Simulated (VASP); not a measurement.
# Si5I in VASP: work function with PBEsol

Aim: the work function of Si5I with PBEsol.

All numbers are computed with VASP 6.6.1; they aren't measurements. Logs are shortened: lines on timing, memory, paths and dates and some standing lists are left out, and cuts for length are marked.

**1. Starting point**

The cell holds a slab with vacuum, 12 atoms: a = 3.844 Å, b = 3.844 Å, c = 32.258 Å, α = 90.00°, β = 90.00°, γ = 120.00°.

The cell was built by a generator and needn't be a form met in nature.

**2. Work function, PBEsol**

INCAR

```
ALGO = Normal ; DIPOL = 0.5 0.5 0.500
EDIFF = 1E-6 ; ENCUT = 520
GGA = PS ; IDIPOL = 3
ISIF = 2 ; ISMEAR = 0
KPAR = 4 ; LASPH = True
LCHARG = True ; LDIPOL = True
LREAL = False ; LVACPOTAV = True
LVHAR = True ; LWAVE = False
NELM = 100 ; PREC = Accurate
SIGMA = 0.03
```

KPOINTS

```
k-points
0
Gamma
  8 8 1
```

POSCAR

```
Si5I                                    
1.0
    3.8436203400      0.0000000000      0.0000000000
   -1.9218101200      3.3286729000      0.0000000000
    0.0000000000      0.0000000000     32.2577489500
  Si              I             
    10     2
Direct
     0.0000000000000000    0.0000000000000000    0.2935152524098657
     0.6666669999999968    0.3333330000000032    0.3172506192807895
     0.6666669999999968    0.3333330000000032    0.3903223473092554
     0.3333330000000032    0.6666669999999968    0.4147352335002614
     0.3333330000000032    0.6666669999999968    0.4877834811964771
     1.0000000000000000    0.0000000000000000    0.5122196188035235
     0.0000000000000000    0.0000000000000000    0.5852647664997388
     0.6666669999999968    0.3333330000000032    0.6096776526907447
     0.6666669999999968    0.3333330000000032    0.6827493807192103
     0.3333330000000032    0.6666669999999968    0.7064847475901341
     0.3333330000000032    0.6666669999999968    0.7823649915489569
     1.0000000000000000    1.0000000000000000    0.2176350084510431
```

Potentials or basis: VASP PAW PBE potentials, release 64 (Si, I).

Started as:

```
$ cat potpaw_PBE.64/Si/POTCAR potpaw_PBE.64/I/POTCAR > POTCAR
$ mpirun -np 4 vasp_std > vasp.out
```

OUTCAR:

```text
EDIFF = 1E-6
   ENCUT = 520
   GGA = PS
   ISIF = 2
   ISMEAR = 0
   LASPH = True
   LREAL = False
   NELM = 100
   PREC = Accurate

 ion  position               nearest neighbor table
   1  0.000  0.000  0.294-   2 2.35   2 2.35   2 2.35  12 2.45
   2  0.667  0.333  0.317-   1 2.35   1 2.35   1 2.35   3 2.36
   3  0.667  0.333  0.390-   4 2.35   4 2.35   4 2.35   2 2.36
   4  0.333  0.667  0.415-   3 2.35   3 2.35   3 2.35   5 2.36
   5  0.333  0.667  0.488-   6 2.35   6 2.35   6 2.35   4 2.36
   6  0.000  0.000  0.512-   5 2.35   5 2.35   5 2.35   7 2.36
   7  0.000  0.000  0.585-   8 2.35   8 2.35   8 2.35   6 2.36
   8  0.667  0.333  0.610-   7 2.35   7 2.35   7 2.35   9 2.36
   9  0.667  0.333  0.683-  10 2.35  10 2.35  10 2.35   8 2.36
  10  0.333  0.667  0.706-   9 2.35   9 2.35   9 2.35  11 2.45
  11  0.333  0.667  0.782-  10 2.45
  12  0.000  0.000  0.218-   1 2.45

  LATTYP: Found a hexagonal cell.
 ALAT       =     3.8436203400
 C/A-ratio  =     8.3925429924

  Lattice vectors:

 A1 = (   3.8436203400,   0.0000000000,   0.0000000000)
 A2 = (  -1.9218101200,   3.3286729000,   0.0000000000)
 A3 = (   0.0000000000,   0.0000000000,  32.2577489500)

Analysis of symmetry for initial positions (statically):
=====================================================================
 Subroutine PRICEL returns:
 Original cell was already a primitive cell.

 Routine SETGRP: Setting up the symmetry group for a
 hexagonal supercell.

 Subroutine GETGRP returns: Found 12 space group operations
 (whereof  6 operations were pure point group operations)
 out of a pool of 24 trial point group operations.

The static configuration has the point symmetry C_3v.
 The point group associated with its full space group is D_3d.

Analysis of symmetry for dynamics (positions and initial velocities):
=====================================================================
 Subroutine PRICEL returns:
 Original cell was already a primitive cell.

 Routine SETGRP: Setting up the symmetry group for a
 hexagonal supercell.

 Subroutine GETGRP returns: Found 12 space group operations
 (whereof  6 operations were pure point group operations)
 out of a pool of 24 trial point group operations.

The dynamic configuration has the point symmetry C_3v.
 The point group associated with its full space group is D_3d.

 Subroutine INISYM returns: Found 12 space group operations
 (whereof  6 operations are pure point group operations),
 and found     1 'primitive' translations

----------------------------------------------------------------------------------------

                                     Primitive cell

  volume of cell :     412.7106

  direct lattice vectors                    reciprocal lattice vectors
     3.843620340  0.000000000  0.000000000     0.260171378  0.150210009  0.000000000
    -1.921810120  3.328672900  0.000000000     0.000000000  0.300420026  0.000000000
     0.000000000  0.000000000 32.257748950     0.000000000  0.000000000  0.031000303

  length of vectors
     3.843620340  3.843620352 32.257748950     0.300420027  0.300420026  0.031000303

  position of ions in fractional coordinates (direct lattice)
     0.000000000  0.000000000  0.293515252
     0.666667000  0.333333000  0.317250619
     0.666667000  0.333333000  0.390322347
     0.333333000  0.666667000  0.414735234
     0.333333000  0.666667000  0.487783481
     0.000000000  0.000000000  0.512219619
     0.000000000  0.000000000  0.585264766
     0.666667000  0.333333000  0.609677653
     0.666667000  0.333333000  0.682749381
     0.333333000  0.666667000  0.706484748
     0.333333000  0.666667000  0.782364992
     0.000000000  0.000000000  0.217635008

  ion indices of the primitive-cell ions
   primitive index   ion index
                 1           1
                 2           2
                 3           3
                 4           4
                 5           5
                 6           6
                 7           7
                 8           8
                 9           9
                10          10
                11          11
                12          12

----------------------------------------------------------------------------------------

 KPOINTS: k-points

Automatic generation of k-mesh.
 Grid dimensions read from file:
 generate k-points for:    8    8    1

 Generating k-lattice:

  Cartesian coordinates                     Fractional coordinates (reciprocal lattice)
     0.032521422  0.018776251  0.000000000     0.125000000  0.000000000  0.000000000
     0.000000000  0.037552503  0.000000000     0.000000000  0.125000000  0.000000000
     0.000000000  0.000000000  0.031000303     0.000000000  0.000000000  1.000000000

  Length of vectors
     0.037552503  0.037552503  0.031000303

  Shift w.r.t. Gamma in fractional coordinates (k-lattice)
     0.000000000  0.000000000  0.000000000

 Subroutine IBZKPT returns following result:
 ===========================================

 Found     10 irreducible k-points:

 Following reciprocal coordinates:
            Coordinates               Weight
  0.000000  0.000000  0.000000      1.000000
  0.125000  0.000000  0.000000      6.000000
  0.250000  0.000000  0.000000      6.000000
  0.375000  0.000000  0.000000      6.000000
  0.500000  0.000000  0.000000      3.000000
  0.125000  0.125000  0.000000      6.000000
  0.250000  0.125000  0.000000     12.000000
  0.375000  0.125000  0.000000     12.000000
  0.250000  0.250000  0.000000      6.000000
  0.375000  0.250000  0.000000      6.000000
   k-points           NKPTS =     10   k-points in BZ     NKDIM =     10   number of bands    NBANDS=     34
   number of dos      NEDOS =    301   number of ions     NIONS =     12
   total plane-waves  NPLWV = 216000
   dimension x,y,z NGX =    30 NGY =   30 NGZ =  240
   dimension x,y,z NGXF=    60 NGYF=   60 NGZF=  480
   ions per type =              10   2
   NGX,Y,Z   is equivalent  to a cutoff of  12.98, 12.98, 12.37 a.u.
   NGXF,Y,Z  is equivalent  to a cutoff of  25.95, 25.95, 24.74 a.u.
 SYSTEM =  unknown system
   PREC   = accura    normal or accurate (medium, high low for compatibility)
   ISTART =      0    job   : 0-new  1-cont  2-samecut
   ICHARG =      2    charge: 1-file 2-atom 10-const
   ISPIN  =      1    spin polarized calculation?
   LNONCOLLINEAR =      F non collinear calculations
   LSORBIT =      F    spin-orbit coupling
   LASPH  =      T    aspherical Exc in radial PAW
   ENCUT  =  520.0 eV  38.22 Ry    6.18 a.u.   7.15  7.15 59.98*2*pi/ulx,y,z
   NELM   =    100;   NELMIN=  2; NELMDL= -5     # of ELM steps
   EDIFF  = 0.1E-05   stopping-criterion for ELM
   LREAL  =      F    real-space projection
   EDIFFG = 0.1E-04   stopping-criterion for IOM
   NSW    =      0    number of steps for IOM
   IBRION =     -1    ionic relax: 0-MD 1-quasi-New 2-CG
   NFREE  =      0    steps in history (QN), initial steepest desc. (CG)
   ISIF   =      2    stress and relaxation
   ISYM   =      2    0-nonsym 1-usesym 2-fastsym
   POTIM  = 0.5000    time-step for ionic-motion
   TEBEG  =    0.0;   TEEND  =   0.0 temperature during run
   PSTRESS=    0.0 pullay stress
   NELECT =      54.0000    total number of electrons
   NUPDOWN=      -1.0000    fix difference up-down
   EMIN   =  10.00;   EMAX   =-10.00  energy-range for DOS
   EFERMI =   0.00;   METHOD = LEGACY
   ISMEAR =     0;   SIGMA  =   0.03  broadening in eV -4-tet -1-fermi 0-gaus
   EFERMI_NEDOS =   21; number of points for ismear=-14 and -15
   IALGO  =     38    algorithm
   IMIX   =      4    mixing-type and parameters
     AMIX     =   0.40;   BMIX     =  1.00
     AMIX_MAG =   1.60;   BMIX_MAG =  1.00
  volume/ion in A,a.u.               =      34.39       232.09
  Fermi-wavevector in a.u.,A,eV,Ry     =   0.831108  1.570567  9.398098  0.690741
  Thomas-Fermi vector in A             =   1.943939
   LORBIT       =      0    0 simple, 1 ext, 2 COOP (PROOUT), +10 PAW based schemes
   GGA     = PS    functional components
   LHFCALC =     F    Hartree Fock is set to
   AEXX    =    0.0000 exact exchange contribution
   IVDW    =     0    specifies the selected vdW correction
   LEPSILON=     F    determine dielectric tensor
   LRPA    =     F    only Hartree local field effects (RPA)
 non-spin polarized calculation
 Gauss-broadening in eV      SIGMA  =   0.03
  energy-cutoff  :      520.00
  volume of cell :      412.71
 maximum number of plane-waves:     11159
 NGX is ok and might be reduce to    30
   NGX = 15   NGY = 15   NGZ =119

 number of electron      54.0000000 magnetization

 dipolmoment           0.000000      0.000000     -0.000420 electrons x Angstroem

 Free energy of the ion-electron system (eV)
  ---------------------------------------------------
  ext. energy  EPLUGINS =         0.00000000
  ---------------------------------------------------
  free energy    TOTEN  =       -61.29687571 eV

  energy without entropy =      -61.29687571  energy(sigma->0) =      -61.29687571

 E-fermi :   2.4122     XC(G=0):  -6.4913

 val. band max:        2.2769410977   @ k =   0.0000   0.0000   0.0000
 cond. band min:       2.5397482203   @ k =   0.5000   0.0000   0.0000
 fundamental gap:      0.2628071227
 Fermi energy:         2.4122401685

 k-point     1 :       0.0000    0.0000    0.0000
  band No.  band energies     occupation
      1     -11.2632      2.00000
      2     -11.2573      2.00000
      3      -9.9701      2.00000
      4      -9.5994      2.00000
      5      -9.0466      2.00000
      6      -8.4282      2.00000
[... 26 lines left out ...]
     33       4.5983      0.00000
     34       4.5984      0.00000
[... 302 lines left out ...]
      4      -7.0726      2.00000
      5      -6.8561      2.00000
      6      -6.5667      2.00000
[... 26 lines left out ...]
     33       5.1033      0.00000
     34       5.5649      0.00000

------------------------ aborting loop because EDIFF is reached ----------------------------------------

  FORCE on cell =-STRESS in cart. coord.  units (eV):
  Direction    XX          YY          ZZ          XY          YZ          ZX
  --------------------------------------------------------------------------------------
  -------------------------------------------------------------------------------------
  Total        2.9887449      2.9887449     -0.3953949      0.0000000      0.0000000      0.0000000
  in kB       11.6025584     11.6025587     -1.5349562      0.0000002      0.0000000      0.0000000
  external PRESSURE =       7.2233870 kB  Pullay stress =       0.0000000 kB

 VOLUME and BASIS-vectors are now :
 -----------------------------------------------------------------------------
  energy-cutoff  :      520.00
  volume of cell :      412.71
      direct lattice vectors                 reciprocal lattice vectors
     3.843620340  0.000000000  0.000000000     0.260171378  0.150210009  0.000000000
    -1.921810120  3.328672900  0.000000000     0.000000000  0.300420026  0.000000000
     0.000000000  0.000000000 32.257748950     0.000000000  0.000000000  0.031000303

 POSITION                                       TOTAL-FORCE (eV/Angst)
 -----------------------------------------------------------------------------------
      0.00000      0.00000      9.46814         0.000000      0.000000      0.005608
      1.92181      1.10956     10.23379         0.000000      0.000000      0.007857
      1.92181      1.10956     12.59092        -0.000000     -0.000000      0.006646
     -0.00000      2.21912     13.37843         0.000000     -0.000000      0.006817
     -0.00000      2.21912     15.73480        -0.000000      0.000000      0.009437
      0.00000      0.00000     16.52305         0.000000     -0.000000     -0.009437
      0.00000      0.00000     18.87932        -0.000000      0.000000     -0.006817
      1.92181      1.10956     19.66683         0.000000      0.000000     -0.006646
      1.92181      1.10956     22.02396        -0.000000     -0.000000     -0.007857
     -0.00000      2.21912     22.78961        -0.000000     -0.000000     -0.005608
     -0.00000      2.21912     25.23733        -0.000000     -0.000000     -0.006156
      0.00000      0.00000      7.02042         0.000000     -0.000000      0.006156
 -----------------------------------------------------------------------------------
    total drift:                                0.000971     -0.000561     -0.020596

  FREE ENERGIE OF THE ION-ELECTRON SYSTEM (eV)
  ---------------------------------------------------
  free  energy   TOTEN  =       -61.2968757076 eV

  energy  without entropy=      -61.2968757076  energy(sigma->0) =      -61.29687571

 vacuum level on the upper side and lower side of the slab         6.744         6.750
```

Wall time 97 s (4 MPI ranks of Intel Xeon Platinum 8488C (Sapphire Rapids), shared host); peak memory 0.55 GiB.

What came out:

```yaml
Free_energy: -61.2969 eV
Largest_force: 0.009 eV/Å
Band_gap_on_the_k_mesh: 0.26 eV, indirect (least direct gap 1.08 eV)
Ionisation_potential_of_the_upper_face: 4.47 eV
```

Forces on the atoms (eV/Å):
```
Si   0.000  0.000  0.006
Si   0.000  0.000  0.008
Si   0.000  0.000  0.007
Si   0.000  0.000  0.007
Si   0.000  0.000  0.009
Si   0.000  0.000 -0.009
Si   0.000  0.000 -0.007
Si   0.000  0.000 -0.007
Si   0.000  0.000 -0.008
Si   0.000  0.000 -0.006
I    0.000  0.000 -0.006
I    0.000  0.000  0.006
```

Caveat: the PAW data sets were made with another functional, which shifts forces and pressure a little; spin-orbit coupling is left out, which moves the levels of the heavy elements. Expect the measured gap to be larger: semilocal functionals such as PBEsol lack the derivative discontinuity.
